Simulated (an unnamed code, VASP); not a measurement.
# CuF: VASP beside the unnamed code

Aim: how closely do two programs agree when they are given the same cell, functional and k mesh? The cell is generated by rule, not measured, and may not be a known phase. The cell is taken from a series of runs on this material, whose earlier steps may have relaxed or scaled it; both programs get it as it stands.

Main program and level: unnamed code; plane waves, with VASP 6.6.1 beside it; single point at r2SCAN.

The structure was built from a prototype and need not be the compound's stable phase.

## 1. The starting structure

It takes space group P2_1/m (No. 11, monoclinic). The conventional cell has a = 2.738 Å, b = 5.477 Å, c = 2.738 Å, α = 90.00°, β = 90.00°, γ = 90.00°. Nearest to Cu lie 8 F at 2.34 to 2.40 Å. F has 8 Cu at 2.34 to 2.40 Å nearest. Farther neighbours and most contacts between anions are not listed.

Coordinates:

```
Cu F
1.0
     2.73847    0.00000    0.00000
     0.00000    2.73847    0.00000
     0.00000    0.00000    5.47693
Cu F
2 2
Cartesian
  0.0000 0.0000 0.0000
  0.0000 0.0000 2.7385
  1.3529 1.3327 1.3692
  1.3855 1.4058 4.1077
```

## 2. VASP: single point, r2SCAN

With cell and atoms fixed, the geometry can't cause a difference; cores, projectors, grids and the points listed under the comparison can.

Lines of VASP's logs that name or quote its potential files are left out.

Input file INCAR:

```
SYSTEM = CuF
PREC = Accurate
ENCUT = 660
EDIFF = 1E-06
NELM = 120
ISMEAR = 1
SIGMA = 0.15
LREAL = .FALSE.
ALGO = Normal
METAGGA = R2SCAN
LASPH = .TRUE.
NBANDS = 24
LORBIT = 11
LWAVE = .FALSE.
LCHARG = .FALSE.
ISIF = 2
GGA_COMPAT = .FALSE.
LMIXTAU = .TRUE.
KPAR = 2
```

Input file POSCAR:

```
CuF
1.0
    2.7384665451      0.0000000000      0.0000000000
    0.0000000000      2.7384665451      0.0000000000
    0.0000000000      0.0000000000      5.4769330902
Cu F
2 2
Direct
    0.0000000000      0.0000000000      0.0000000000
    0.0000000000      0.0000000000      0.5000000000
    0.4940486187      0.4866606904      0.2500000000
    0.5059513813      0.5133393096      0.7500000000
```

Input file KPOINTS:

```
Automatic mesh
0
Gamma
14 14 8
0 0 0
```

PAW data sets: Cu and F (PBE family, release 64).

The run is started by

```console
> mpirun -np 2 vasp_std
```

Numbers of over 12 decimals in the logs are rounded to 6 here.

The log of the run:

```text
[banner, memory and clock lines left out]
running    2 mpi-ranks, on    1 nodes
 distrk:  each k-point on    1 cores,    2 groups
 distr:  one band on    1 cores,    1 groups

 POSCAR found type information on POSCAR CuF
 POSCAR found :  2 types and       4 ions
|                                                                             |
|               ----> ADVICE to this user running VASP <----                  |
|                                                                             |
|     You enforced a specific xc type in the INCAR file but a different       |
|     [... a line on the potential file left out ...]
|     I HOPE YOU KNOW WHAT YOU ARE DOING!                                     |
|                                                                             |

 LDA part: xc-table for (None), standard interpolation
 POSCAR, INCAR and KPOINTS ok, starting setup
 FFT: planning ... GRIDC
 FFT: planning ... GRID_SOFT
 FFT: planning ... GRID
 WAVECAR not read
 entering main loop
       N       E                     dE             d eps       ncg     rms          rms(c)
DAV:   1     0.353753820520E+03    0.35375E+03   -0.21551E+04 25624   0.293E+03
DAV:   2     0.566772587460E+01   -0.34809E+03   -0.32896E+03 24472   0.498E+02
DAV:   3    -0.400015704603E+02   -0.45669E+02   -0.44014E+02 30688   0.197E+02
DAV:   4    -0.412204048483E+02   -0.12188E+01   -0.12161E+01 28424   0.337E+01
DAV:   5    -0.412342808800E+02   -0.13876E-01   -0.13875E-01 30856   0.327E+00    0.909E+00
DAV:   6    -0.352164393427E+02    0.60178E+01   -0.19248E+01 32088   0.901E+01    0.849E+00
DAV:   7    -0.304017377469E+02    0.48147E+01   -0.35611E+00 32000   0.516E+01    0.312E+00
DAV:   8    -0.313091300784E+02   -0.90739E+00   -0.12529E+00 32416   0.225E+01    0.792E-01
DAV:   9    -0.311666167160E+02    0.14251E+00   -0.29558E-01 27552   0.773E+00    0.102E+00
DAV:  10    -0.314965739185E+02   -0.32996E+00   -0.39364E-01 31504   0.974E+00    0.693E-01
DAV:  11    -0.314992679360E+02   -0.26940E-02   -0.10549E-02 32560   0.119E+00    0.524E-01
DAV:  12    -0.315039566992E+02   -0.46888E-02   -0.88867E-03 33448   0.152E+00    0.244E-01
DAV:  13    -0.315034986046E+02    0.45809E-03   -0.17590E-03 35640   0.506E-01    0.166E-01
DAV:  14    -0.315032269846E+02    0.27162E-03   -0.25867E-04 32744   0.307E-01    0.121E-01
DAV:  15    -0.315031135783E+02    0.11341E-03   -0.10486E-03 32168   0.500E-01    0.389E-02
DAV:  16    -0.315031448688E+02   -0.31290E-04   -0.42989E-05 29744   0.904E-02    0.304E-02
DAV:  17    -0.315031439076E+02    0.96112E-06   -0.33022E-05 37120   0.822E-02    0.835E-03
DAV:  18    -0.315031414777E+02    0.24300E-05   -0.50764E-06 26424   0.390E-02    0.327E-03
DAV:  19    -0.315031414668E+02    0.10836E-07   -0.10174E-06 16384   0.119E-02
   1 F= -.31503141E+02 E0= -.31508273E+02  d E =0.153945E-01
```

From OUTCAR (step 2):

```text
ion  position               nearest neighbor table
   1  0.000  0.000  0.000-   3 2.34   4 2.34   2 2.74   2 2.74
   2  0.000  0.000  0.500-   3 2.34   4 2.34   1 2.74   1 2.74
   3  0.494  0.487  0.250-   1 2.34   2 2.34
   4  0.506  0.513  0.750-   1 2.34   2 2.34

  LATTYP: Found a simple tetragonal cell.
 ALAT       =     2.7384665451
 C/A-ratio  =     2.0000000000

 Subroutine GETGRP returns: Found  4 space group operations
 (whereof  2 operations were pure point group operations)

The static configuration has the point symmetry S_2 .
 The point group associated with its full space group is C_2h.

 Found    500 irreducible k-points:

   k-points           NKPTS =    500   k-points in BZ     NKDIM =    500   number of bands    NBANDS=     24

   dimension x,y,z NGX =    24 NGY =   24 NGZ =   48
   dimension x,y,z NGXF=    48 NGYF=   48 NGZF=   96

   ENCUT  =  660.0 eV  48.51 Ry    6.96 a.u.   5.74  5.74 11.47*2*pi/ulx,y,z

   NELECT =      36.0000    total number of electrons

 k-points in reciprocal lattice and weights: Automatic mesh
   0.00000000  0.00000000  0.00000000       0.001
   0.07142857  0.00000000  0.00000000       0.001
   0.00000000  0.07142857  0.00000000       0.001
   0.14285714  0.00000000  0.00000000       0.001
   0.00000000  0.14285714  0.00000000       0.001
   0.21428571  0.00000000  0.00000000       0.001
   0.00000000  0.21428571  0.00000000       0.001
   0.28571429  0.00000000  0.00000000       0.001
   0.00000000  0.28571429  0.00000000       0.001
[...]
-0.42857143  0.50000000  0.50000000       0.001
   0.50000000  0.50000000  0.50000000       0.001

 average (electrostatic) potential at core
       1 -69.9322       2 -69.9322       3 -79.5164       4 -79.5164

 E-fermi :   4.8729

 k-point     1 :       0.0000    0.0000    0.0000
  band No.  band energies     occupation
    ...
     15       4.4762      2.00118
     16       4.4877      2.00170
     17       4.5276      2.00537
     18       4.6515      2.05744
     19       4.6646      2.06438
     20       9.6037      0.00000
     21      10.1680      0.00000
     22      20.8717      0.00000
     23      20.8805      0.00000
     24      22.3482      0.00000

 k-point     2 :       0.0714    0.0000    0.0000
  band No.  band energies     occupation
    ...
     15       4.4820      2.00143
     16       4.4897      2.00181
     17       4.5058      2.00292
     18       4.5764      2.01723
     19       4.6343      2.04698
     20       9.8299      0.00000
     21      10.1477      0.00000
     22      19.8791      0.00000
     23      20.9326      0.00000
     24      21.4798      0.00000

 k-point     3 :       0.0000    0.0714    0.0000
  band No.  band energies     occupation
    ...
     15       4.4791      2.00130
     16       4.4933      2.00202
     17       4.5051      2.00286
     18       4.5683      2.01446
     19       4.6383      2.04949
     20       9.8299      0.00000
     21      10.1479      0.00000
     22      19.8768      0.00000
     23      20.9263      0.00000
     24      21.4675      0.00000

  Total       -0.0308810     -0.0259680     -0.0293071     -0.0109522      0.0000000      0.0000000
  in kB       -1.2046185     -1.0129688     -1.1432216     -0.4272288      0.0000000      0.0000000
  external PRESSURE =      -1.1202697 kB  Pullay stress =       0.0000000 kB

  energy-cutoff  :      660.00
  volume of cell :       41.07
      direct lattice vectors                 reciprocal lattice vectors
     2.738466545  0.000000000  0.000000000     0.365167872  0.000000000  0.000000000
     0.000000000  2.738466545  0.000000000     0.000000000  0.365167872  0.000000000
     0.000000000  0.000000000  5.476933090     0.000000000  0.000000000  0.182583936

 POSITION                                       TOTAL-FORCE (eV/Angst)
 -----------------------------------------------------------------------------------
      0.00000      0.00000      0.00000         0.000000      0.000000      0.000000
      0.00000      0.00000      2.73847         0.000000      0.000000      0.000000
      1.35294      1.33270      1.36923        -0.021777     -0.041279      0.000000
      1.38553      1.40576      4.10770         0.021777      0.041279      0.000000
 -----------------------------------------------------------------------------------
    total drift:                                0.000000      0.000000      0.000000

  FREE ENERGIE OF THE ION-ELECTRON SYSTEM (eV)
  ---------------------------------------------------
  free  energy   TOTEN  =       -31.5031414668 eV

  energy  without entropy=      -31.5185359522  energy(sigma->0) =      -31.50827296

 total charge
# of ion       s       p       d       tot
------------------------------------------
    1        0.198   0.150   9.452   9.800
    2        0.198   0.150   9.452   9.800
    3        1.749   4.318   0.000   6.066
    4        1.749   4.318   0.000   6.066
--------------------------------------------------
tot          3.894   8.936  18.904  31.734

[... 3 further parts left out ...]
```

This run has no spin polarisation, although Cu can carry a moment. The PAW data sets were made with PBE, which is usual practice but a small mismatch for other functionals. Oxides and halides of Cu are often magnetic insulators, and a metal at this level, without U or exact exchange, may be an artefact.

## 3. The unnamed code: single point, r2SCAN

The unnamed code runs on its default PAW (the set named soft_2) files.

The same cell, functional, mesh and smearing now go to the unnamed code, which takes its cutoff from its data sets.

Input file input.yaml:

```yaml
crystal:
  lattice:
    - [2.7384665451, 0.0, 0.0]
    - [0.0, 2.7384665451, 0.0]
    - [0.0, 0.0, 5.4769330902]
  atoms:
    - { symbol: Cu, position: [0.0, 0.0, 0.0] }
    - { symbol: Cu, position: [0.0, 0.0, 0.5] }
    - { symbol: F, position: [0.4940486187, 0.4866606904, 0.25] }
    - { symbol: F, position: [0.5059513813, 0.5133393096, 0.75] }
kpoints:
  mp_grid: { grid: [14, 14, 8] }
hamiltonian:
  xc: r2scan
scf:
  occupations: { method: methfessel_paxton, width: 0.15 }
output:
  forces: true
  stress: true
  eigenvalues: true
```

The run is started by

```console
> dft run input.yaml --threads 4 --pin off --max-ram 7168MiB --backend cpu --events-out ev --progress --plain --runs-dir out
```

The log of the run:

```text
Engine: dft, aarch64-unknown-linux-gnu
Pseudopotentials: kind: paw
Pseudopotential: Cu, paw, valence charge 19, recommended cutoff 500 eV (meta_gga), Cu.paw
Pseudopotential: F, paw, valence charge 7, recommended cutoff 500 eV (meta_gga), F.paw
Functional definition: r2SCAN
  parameter k0 = 0.174
  parameter k1 = 0.065
  parameter a1 = 4.9479
  exchange = r2scan_x(k0 = k0, k1 = k1, a1 = a1)
  correlation = r2scan_c
Crystal: 4 atoms, lattice volume = 41.073 Å³
Basis set: ecut = 500 eV, 983 PW (Γ), exchange–correlation on 80×80×160 points (64 copies of the dense FFT grid, shifted against one another)
Bands: 32, of which v1, the nominal top of the filled ones, is band 26 counted from 1 (25 counted from 0)
Symmetry: 4 space group operations
Space group: P21/m (ITA 11), of the structure as read, at distance tolerance 3.5e-5 Å
k-points: 500 of 1568
Non-local potential: Cu, projectors of the file, l = 0: 3, l = 1: 2, l = 2: 3, l = 3: 1
Non-local potential: F, projectors of the file, l = 0: 2, l = 1: 2, l = 2: 1
PAW form: soft (Blöchl's): semilocal exchange-correlation on the pseudo side does not see the compensation charge
PAW frozen core: Cu, regenerated for the run's functional (the file was generated under x = pbe(κ = 0.804, μ = 0.219515), c = pbe(β = 0.066725))
PAW frozen core: F, regenerated for the run's functional (the file was generated under x = pbe(κ = 0.804, μ = 0.219515), c = pbe(β = 0.066725))
PAW one-centre angular grid: Cu, 590 points (default); XC on 160 Gauss nodes
PAW one-centre angular grid: F, 302 points (default); XC on 160 Gauss nodes
Initial density: superposition of atomic densities (neutral atoms: chi_scale 0, normalization atom), corrected by the library's trained network
Initial wavefunctions: pseudopotential atomic-orbital guess
Functional: x = r2scan, c = r2scan; τ floored in thin density (d = 2e-4 eV/Å³)
SCF iter   1: F=—  HF=-14879.824818 eV  |F-HF|=—  |Δ(HF+E_count)|=         —  Δρ=4.44e-2  dr2=4.48e-1  dr2_τ=3.80e-2  ethr=1.77e-3  ⟨swp⟩=4.5  Hψ=53847  notcnv=0  defer=11
preconditioner: auto → Kerker (q_TF=auto, 2.838 Å⁻¹)  [metal: Δε(μ)=0.002 eV  Ē_g=13.814 eV  σ=0.150 eV  W_gap=0.01  n_scr=16 (ndim 8)  ℏωp=34.8 eV  f_vac=0.000  D(μ)=2.88/eV (n_scr^D=38)]
SCF iter   2: F=—  HF=-14879.798519 eV  |F-HF|=—  |Δ(HF+E_count)|=   2.63e-2  S|Δr|=    0.00e0  Δρ=1.30e-2  dr2=3.49e-2  dr2_τ=6.84e-3  ethr=8.61e-4  ⟨swp⟩=2.0  Hψ=27309  notcnv=0  defer=691
SCF iter   3: F=—  HF=-14879.773274 eV  |F-HF|=—  |Δ(HF+E_count)|=   2.52e-2  S|Δr|=    0.00e0  Δρ=1.27e-2  dr2=4.15e-2  dr2_τ=8.17e-4  ethr=6.71e-5  ⟨swp⟩=2.0  Hψ=30566  notcnv=0  defer=691
SCF iter   4: F=—  HF=-14879.765511 eV  |F-HF|=—  |Δ(HF+E_count)|=   7.76e-3  S|Δr|=    0.00e0  Δρ=3.88e-3  dr2=4.62e-3  dr2_τ=2.25e-4  ethr=6.71e-5  ⟨swp⟩=1.0  Hψ=20010  notcnv=0  defer=681
SCF iter   5: F=—  HF=-14879.764991 eV  |F-HF|=—  |Δ(HF+E_count)|=   5.20e-4  S|Δr|=    0.00e0  Δρ=1.10e-3  dr2=2.11e-4  dr2_τ=3.54e-5  ethr=8.89e-6  ⟨swp⟩=2.0  Hψ=20393  notcnv=0  defer=681
SCF iter   6: F=—  HF=-14879.765249 eV  |F-HF|=—  |Δ(HF+E_count)|=   2.58e-4  S|Δr|=    0.00e0  Δρ=3.97e-4  dr2=5.37e-5  dr2_τ=2.44e-6  ethr=4.05e-7  ⟨swp⟩=2.0  Hψ=20702  notcnv=0  defer=681
SCF iter   7: F=—  HF=-14879.765237 eV  |F-HF|=—  |Δ(HF+E_count)|=   1.26e-5  S|Δr|=    0.00e0  Δρ=7.91e-5  dr2=1.04e-6  dr2_τ=2.52e-7  ethr=1.03e-7  ⟨swp⟩=2.8  Hψ=25796  notcnv=0  defer=681
SCF iter   8: F=-14879.765237 eV  HF=-14879.765237 eV  |F-HF|=2.36e-9  |Δ(HF+E_count)|=   3.90e-7  S|Δr|=    0.00e0  Δρ=1.47e-5  dr2=6.30e-8  dr2_τ=3.91e-9  ethr=1.92e-10  ⟨swp⟩=7.0  Hψ=69783  notcnv=0
SCF 1 converged in 8 iterations: F = -14879.765237 eV  dr2 = 6.30e-8
  greatest PAW one-centre occupation: 1.001 electrons in one spin orbital (limit 2), on the Cu atom at site 1 (counted from 0), in its partial waves of l = 1
SCF converged after 8 iterations
Stability not checked: this state was not tested for a lower state beside it, because cold or Methfessel-Paxton smearing, or corrected tetrahedra, fill the levels in a way that the test cannot read (fill_not_monotonic; see scf.lower_state_search)
Free energy (F): -14879.765237 eV
Harris-Foulkes:  -14879.765237 eV  (|F-HF|=2.36e-9)
Internal energy: -14879.781537 eV  (E = F + TS)
E sigma→0 (E₀):  -14879.769312 eV
Entropy (-TS):   0.016300 eV (4.075 meV/atom)
Fermi energy:    11.311999 eV
--- Per-component energies (eV) ---
  E_band       = -897.864218
  E_kinetic    = 1017.264906
  E_local      = -9778.801511  (includes V_loc(G=0)·N_el)
  E_nonlocal   = 988.027032
  E_hartree    = 4257.763760
  E_xc         = -318.934825
  E_vxc        = -468.800806  (∫ρ·V_xc dr)
  E_paw        = -3806.431457  (= ΣΔE_a)
  E_vpaw       = -1203.618092  (= ΣTr[D̂ρ^β])
  E_aug_tail   = 0.002164  (compensation charges beyond the density's cutoff)
  E_vtau       = 32.545971  (kinetic-family band-sum trace: ∫τ·v_τ [+ j·A + Jᵃ·Aᵃ] dr)
  E_ewald      = -7238.006606
  E_core_change = -0.664999  (= ΣΔE_core)
  E_smearing   = 0.016300  (= −TS)
  E_closure    = 0.000000  (closes the sum)
  Σ components = -14879.765237   (vs F -14879.765237, Δ=0.00e0)
--- Forces (eV/Å), atoms counted from 1 ---
  atom   1  Cu     0.00000000    -0.00000000     0.00000000
  atom   2  Cu     0.00000000    -0.00000000     0.00000000
  atom   3  F     -0.02088082    -0.04553741     0.00000000
  atom   4  F      0.02088082     0.04553741     0.00000000
  max |Σ_I F_I| component: 0.00e0 eV/Å
--- Stress (GPa, compression-positive) ---
        0.049145      -0.046411       0.000000
       -0.046411       0.071448       0.000000
        0.000000       0.000000       0.049589
  P = ⅓ Tr σ = 0.0567 GPa (0.567 kbar)
--- Band table (eV; the first three rows and the last of 500) ---
  k-point 0: bands = [... 22 lower, 10.9218, 10.9323, 10.9729, 11.0956, 11.1089, 16.0775, 16.6297, 27.3444, ... 2 higher]
  k-point 1: bands = [... 22 lower, 10.9274, 10.9312, 10.9712, 11.0883, 11.1020, 15.1145, 17.6976, 26.5199, ... 2 higher]
  k-point 2: bands = [... 22 lower, 10.9421, 10.9438, 10.9679, 11.0686, 11.0866, 14.0314, 19.0882, 25.1210, ... 2 higher]
  k-point 499: bands = [... 22 lower, 10.8764, 10.8764, 11.3278, 11.3278, 17.3491, 17.3491, 19.7452, 19.7452, ... 2 higher]
```

The job ended after 17 s (4 threads of Arm Neoverse V1, shared host).

Reading the cycles: dr2 is the Hartree energy of the density residual (eV), the measure of convergence; HF is the Harris–Foulkes estimate of the energy, which meets the free energy F at convergence.

The run ends at a pressure of 0.06 GPa, with forces up to 0.050 eV/Å.

## 4. Comparison

Known differences besides the PAW data sets themselves: VASP keeps PBE cores, the unnamed code makes them for the functional; the data sets differ in valence electrons: 52 a cell in the unnamed code, 36 in VASP; the data sets hold 52 valence electrons in the unnamed code (default PAW (the set named soft_2) files) and 36 in VASP; the cutoff is 500 eV in the unnamed code and 660 eV in VASP. Total energies have different zeros and are not compared.

Both answers:

```
      quantity  unnamed  VASP  difference
pressure (GPa)    0.06  -0.11       +0.17
```

At this near-relaxed geometry the largest component of a force difference is 4 meV/Å.

## 5. The unnamed code: single point, r2SCAN

With cell and atoms fixed, the geometry can't cause a difference; cores, projectors, grids and the points listed under the comparison can.

The cell is taken from a series of runs on this material, whose earlier steps may have relaxed or scaled it; both programs get it as it stands.

input.yaml, the sections that differ from step 3:

```yaml
crystal:
  lattice:
    - [2.7384665451, 0.0, 0.0]
    - [0.0, 2.7384665451, 0.0]
    - [0.0, 0.0, 5.4769330902]
  atoms:
    - { symbol: Cu, position: [0.0, 0.0, 0.0] }
    - { symbol: Cu, position: [0.0, 0.0, 0.5] }
    - { symbol: F, position: [0.4880972374, 0.4733213808, 0.25] }
    - { symbol: F, position: [0.5119027626, 0.5266786192, 0.75] }
# kpoints, hamiltonian, scf, output: as in step 3
```

The log of the run:

```text
[...]
Crystal: 4 atoms, lattice volume = 41.073 Å³
Basis set: ecut = 500 eV, 983 PW (Γ), exchange–correlation on 80×80×160 points (64 copies of the dense FFT grid, shifted against one another)
Bands: 32, of which v1, the nominal top of the filled ones, is band 26 counted from 1 (25 counted from 0)
Symmetry: 4 space group operations
[...]
k-points: 500 of 1568
[...]
k-point 0: bands = [... 22 lower, 10.9252, 10.9535, 10.9774, 11.0954, 11.1452, 16.0770, 16.6394, 27.3505, ... 2 higher]
  k-point 1: bands = [... 22 lower, 10.9303, 10.9433, 10.9761, 11.0891, 11.1398, 15.1218, 17.6992, 26.5018, ... 2 higher]
  k-point 2: bands = [... 22 lower, 10.9405, 10.9450, 10.9771, 11.0731, 11.1377, 14.0431, 19.0847, 25.0981, ... 2 higher]
  k-point 499: bands = [... 22 lower, 10.9368, 10.9368, 11.3314, 11.3314, 17.3358, 17.3358, 19.7517, 19.7517, ... 2 higher]
[key lines of the parts left out:]
SCF converged after 8 iterations
Free energy (F): -14879.771250 eV
Fermi energy:    11.316611 eV
P = ⅓ Tr σ = 0.1952 GPa (1.952 kbar)
```

Elapsed: 17 s, on 4 threads of Arm Neoverse V1, shared host.

The run ends at a pressure of 0.20 GPa, with forces up to 0.10 eV/Å.

[end of part 1 of 2]

[Lines on the potential files, build, host, timing and source positions are cut from VASP's logs without a mark.]

[Logs are printed without paths, hosts, clocks, repeated set-up lines and the standing remarks that a program may print on its own settings, such as how far it seeks lower states.]

[Hosts, paths, dates, database ids (printed as entryN), source tags and the programs' standing remarks are cut or masked in the printed files.]
